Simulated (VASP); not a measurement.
Output of a VASP run:

OSZICAR:
```
       N       E                     dE             d eps       ncg     rms          rms(c)
DAV:   1     0.663231977029E+02    0.66323E+02   -0.76092E+03   704   0.117E+03
DAV:   2    -0.666841321786E+01   -0.72992E+02   -0.68667E+02   876   0.217E+02
DAV:   3    -0.987423278369E+01   -0.32058E+01   -0.31785E+01   904   0.416E+01
DAV:   4    -0.100224131036E+02   -0.14818E+00   -0.14804E+00  1108   0.791E+00
DAV:   5    -0.100238381881E+02   -0.14251E-02   -0.14249E-02   908   0.853E-01    0.237E+01
DAV:   6    -0.966713090910E+01    0.35671E+00   -0.74889E-01   808   0.506E+00    0.158E+01
DAV:   7    -0.967133489330E+01   -0.42040E-02   -0.39789E-01  1016   0.426E+00    0.269E+00
DAV:   8    -0.966233100510E+01    0.90039E-02   -0.66748E-02   836   0.153E+00    0.460E-01
DAV:   9    -0.966271240725E+01   -0.38140E-03   -0.21663E-03   880   0.359E-01    0.151E-01
DAV:  10    -0.966293231071E+01   -0.21990E-03   -0.20407E-04   884   0.108E-01    0.339E-02
DAV:  11    -0.966297502433E+01   -0.42714E-04   -0.35310E-05   888   0.466E-02    0.196E-02
DAV:  12    -0.966297998123E+01   -0.49569E-05   -0.59488E-06   872   0.195E-02    0.461E-03
DAV:  13    -0.966298009489E+01   -0.11366E-06   -0.53618E-07   888   0.605E-03    0.304E-03
DAV:  14    -0.966297998442E+01    0.11047E-06   -0.54399E-08   616   0.194E-03    0.847E-04
DAV:  15    -0.966297997077E+01    0.13650E-07   -0.83488E-09   556   0.795E-04
   1 F= -.53945630E+01 E0= -.53945630E+01  d E =-.539456E+01
```

### OUTCAR
```
------------------------ aborting loop because EDIFF is reached ----------------------------------------
  FORCE on cell =-STRESS in cart. coord.  units (eV):
  Direction    XX          YY          ZZ          XY          YZ          ZX
  --------------------------------------------------------------------------------------
  Total        4.2578302      4.2578302      4.2578302      0.0000000      0.0000000     -0.0000000
  in kB      149.6279623    149.6279623    149.6279623      0.0000000      0.0000000     -0.0000000
  external PRESSURE =      -0.3720377 kB  Pullay stress =     150.0000000 kB
  volume of cell :       45.59
      direct lattice vectors                 reciprocal lattice vectors
     0.000000000  2.835428631  2.835428631    -0.176340182  0.176340182  0.176340182
     2.835428631  0.000000000  2.835428631     0.176340182 -0.176340182  0.176340182
     2.835428631  2.835428631  0.000000000     0.176340182  0.176340182 -0.176340182
 POSITION                                       TOTAL-FORCE (eV/Angst)
 -----------------------------------------------------------------------------------
      0.00000      0.00000      0.00000         0.000000      0.000000      0.000000
      2.83543      2.83543      2.83543         0.000000     -0.000000     -0.000000
 -----------------------------------------------------------------------------------
    total drift:                               -0.000000      0.000000      0.000000
  FREE ENERGIE OF THE ION-ELECTRON SYSTEM (eV)
  ---------------------------------------------------
  free  energy   TOTEN  =        -9.6629799708 eV

  energy  without entropy=       -9.6629799708  energy(sigma->0) =       -9.66297997
  enthalpy is  TOTEN    =        -5.3945630424 eV   P V=        4.2684169284

 reached required accuracy - stopping structural energy minimisation
```
(Selected blocks of OUTCAR.)

**POSCAR**
```
SrS
1
    0.0000000000     2.8354286314     2.8354286314
    2.8354286314     0.0000000000     2.8354286314
    2.8354286314     2.8354286314     0.0000000000
Sr S
1 1
Direct
  0.0000000000   0.0000000000   0.0000000000
  0.5000000000   0.5000000000   0.5000000000
```

### Question
Reconstruct the remaining input files.

### Answer
Several could match; the one computed here: the input of the run itself, PBE GGA, plane waves, VASP's PBE PAW potentials (set 64).

**KPOINTS**
```
Automatic mesh
0
Gamma
8 8 8
0 0 0
```

INCAR:
```
# general
SYSTEM  = SrS
PREC    = Accurate
ENCUT   = 480
LREAL   = F
LASPH   = T   # aspherical one-centre terms

# electronic loop
EDIFF   = 1E-7   # SCF stop (eV)
NELM    = 100
ALGO    = Normal   # blocked Davidson
LMAXMIX = 4   # l cut-off of mixed one-centre charges

# smearing
ISMEAR  = 0   # Gaussian
SIGMA   = 0.05   # width (eV)

# functional
GGA     = PE   # PBE

# ions
IBRION  = 2   # conjugate gradients
NSW     = 40
ISIF    = 3   # ions, shape and volume
EDIFFG  = -0.01   # ionic stop
PSTRESS = 150

# output
LWAVE   = F
LCHARG  = F
```

POTCAR, in this order: Sr_sv S (PBE.64 set). Program: vasp_std.

The compound is SrS in the rock salt structure. It was relaxed first under an external pressure of 15 GPa.
